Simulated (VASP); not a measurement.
**2H-WS2 5 layers, 2H (AA') in VASP**

How does 2H-WS2 5 layers, 2H (AA') behave as a surface?

Program: VASP 6.6.1. Level of theory: PBE, no spin polarisation; plane waves and PAW (S, W). Results are calculated unless marked as measured.

### Step 1. Set-up

The cell holds 15 atoms: 10 S and 5 W. Its edges and angles: a = 3.180 Å, b = 3.180 Å, c = 47.378 Å, α = 90.0°, β = 90.0°, γ = 120.0°. Vacuum lies along c.

Coordinates:

```xyz
15
Lattice="3.1800 0.0000 0.0000 -1.5900 2.7540 0.0000 0.0000 0.0000 47.3781" Properties=species:S:1:pos:R:3
S     0.0000    1.8360    9.0000
S     0.0000    1.8360   12.4756
S     0.0000    0.0000   15.4756
S     0.0000    0.0000   18.9512
S     0.0000    1.8360   21.9512
S     0.0000    1.8360   25.4269
S     0.0000    0.0000   28.4269
S     0.0000    0.0000   31.9025
S     0.0000    1.8360   34.9025
S     0.0000    1.8360   38.3781
W     0.0000    0.0000   10.7378
W     0.0000    1.8360   17.2134
W     0.0000    0.0000   23.6891
W     0.0000    1.8360   30.1647
W     0.0000    0.0000   36.6403
```

### Step 2. Relaxing the slab

The sheet's cell relaxes in its plane with the atoms, while the vacuum is kept.

The input, INCAR:

```
SYSTEM = WS2
PREC = Normal
ENCUT = 400
EDIFF = 1E-05
NELM = 120
ISMEAR = -1
SIGMA = 0.05
LREAL = Auto
ALGO = Fast
GGA = PE
NBANDS = 60
LASPH = .TRUE.
LORBIT = 11
LWAVE = .FALSE.
LCHARG = .FALSE.
KPAR = 4
IBRION = 2
NSW = 40
ISIF = 3
EDIFFG = -0.02
POTIM = 0.4
IDIPOL = 3
LDIPOL = .TRUE.
DIPOL = 0.5 0.5 0.5
LATTICE_CONSTRAINTS = .TRUE. .TRUE. .FALSE.
```

The input, POSCAR:

```
WS2
1.0
    3.1800000000      0.0000000000      0.0000000000
   -1.5900000000      2.7539607840      0.0000000000
    0.0000000000      0.0000000000     47.3781011621
S W
10 5
Direct
    0.3333333333      0.6666666667      0.1899611799
    0.3333333333      0.6666666667      0.2633203933
    0.0000000000      0.0000000000      0.3266407866
    0.0000000000      0.0000000000      0.4000000000
    0.3333333333      0.6666666667      0.4633203933
    0.3333333333      0.6666666667      0.5366796067
    0.0000000000      0.0000000000      0.6000000000
    0.0000000000      0.0000000000      0.6733592134
    0.3333333333      0.6666666667      0.7366796067
    0.3333333333      0.6666666667      0.8100388201
    0.0000000000      0.0000000000      0.2266407866
    0.3333333333      0.6666666667      0.3633203933
    0.0000000000      0.0000000000      0.5000000000
    0.3333333333      0.6666666667      0.6366796067
    0.0000000000      0.0000000000      0.7733592134
```

The input, KPOINTS:

```
Automatic mesh
0
Gamma
12 12 1
0 0 0
```

PAW data sets: S and W (PBE family, release 64).

Launch:

```
$ mpirun -np 4 vasp_std
```

The runs that follow: potential and states of the slab; the slab in a field; putting the energies together.

**Question.** What will these runs give for the ionisation potential of the clean slab?

The ionisation potential is 5.27 eV at both faces. The atom that ends on top (S) moved inwards by 0.02 Å, counted from the mean of all atoms. Semilocal band edges put the ionisation potential too low and the gap too small.

- ionisation potential of the clean slab: 5.27 eV

Spin-orbit coupling is left out, which matters for the heavy elements here. The slab has a gap, so the level below the vacuum is counted from the highest filled level.

Measured cost of this study's runs, whether or not they are used above (VASP, PBE, WS2, 15 atoms, k-mesh 12×12×1), all on 4 MPI ranks of AMD EPYC 9R45 (Zen 5), shared host:

| run | cutoff | wall time |
| --- | --- | --- |
| cell relaxation | 400 eV | 7.9 min |
| SCF and DOS | 340 eV | 52 s |
| SCF | 340 eV | 2.5 min |

[Lines on the potential files, build, host, timing and source positions are cut from VASP's logs without a mark.]

[Logs are printed without paths, hosts, clocks, repeated set-up lines and the standing remarks that a program may print on its own settings, such as how far it seeks lower states.]

[Hosts, paths, dates, database ids (printed as entryN), source tags and the programs' standing remarks are cut or masked in the printed files.]

[Runs that stopped without an error message from VASP are left out.]

[In band tables of VASP the shares of atoms and orbitals are scaled to a sum of 1 inside the atoms' spheres.]
